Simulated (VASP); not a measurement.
OSZICAR of a VASP run on Tc:

File OSZICAR:
```
       N       E                     dE             d eps       ncg     rms          rms(c)
DAV:   1    -0.810023277376E+02   -0.81002E+02   -0.26935E-05  2562   0.263E-02    0.122E-02
DAV:   2    -0.810023616365E+02   -0.33899E-04   -0.24331E-04  3138   0.115E-01    0.440E-02
DAV:   3    -0.810023239719E+02    0.37665E-04   -0.12610E-04  2766   0.839E-02    0.832E-03
DAV:   4    -0.810023250262E+02   -0.10544E-05   -0.15150E-05  2462   0.262E-02    0.738E-03
DAV:   5    -0.810023239033E+02    0.11229E-05   -0.12638E-05  2196   0.246E-02    0.514E-03
DAV:   6    -0.810023233115E+02    0.59184E-06   -0.22245E-06  1800   0.120E-02
   1 F= -.81002323E+02 E0= -.81002142E+02  d E =-.545309E-03
```

### Question
Which electronic solver shows in the log?

### Answer
It is blocked Davidson (ALGO = Normal, or the opening steps of other solvers). The INCAR had ALGO = Normal.

### Question
Can the final energy be trusted as converged?

### Answer
The run converged. It stopped with EDIFF = 1E-6, NELM = 100 (PBE GGA, plane waves, VASP's PBE PAW potentials (set 64)).

The cell is a thin slab with vacuum, built from Tc (hcp): (001) face.
